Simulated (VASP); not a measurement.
The cell holds one PbI$_{2}$ (1T layered) monolayer, with vacuum along c. Ionisation potential and electron affinity count from the cell's own band edges, surface states included. HSE06 is taken at the same geometry. Plain PBE lacks the dispersion forces that hold the layers together, so its energy to cut the sheet from the bulk is far too low. Spin–orbit coupling, which narrows the gap markedly in lead iodides, is left out.

Data:

```yaml
crystal:
  lattice:
    - [4.67460, 0.00000, 0.00000]
    - [-2.33730, 4.04832, 0.00000]
    - [0.00000, 0.00000, 21.35625]
  atoms:
    - { symbol: I, position: [0.66667, 0.33333, 0.41316] }
    - { symbol: I, position: [0.33333, 0.66667, 0.58684] }
    - { symbol: Pb, position: [0.00000, 0.00000, 0.50000] }
```

Computed with PBE GGA, VASP's PBE PAW potentials (set 64) (plane waves; VASP). Run with 400 eV cut-off, 12×12×1 Γ-centred mesh, Gaussian smearing of 0.050 eV, potentials I Pb_d.

| Item | Value |
|---|---|
| energy to cut it from the bulk, per area | 0.4 meV/Å² |
| ionisation potential | 6.48 eV |
| electron affinity | 3.96 eV |
| ionisation potential (HSE06) | 7.07 eV |
| electron affinity (HSE06) | 3.78 eV |
| HSE06 gap on the mesh | 3.29 eV |

The cell is a sheet with vacuum, built from PbI2 (1T layered).
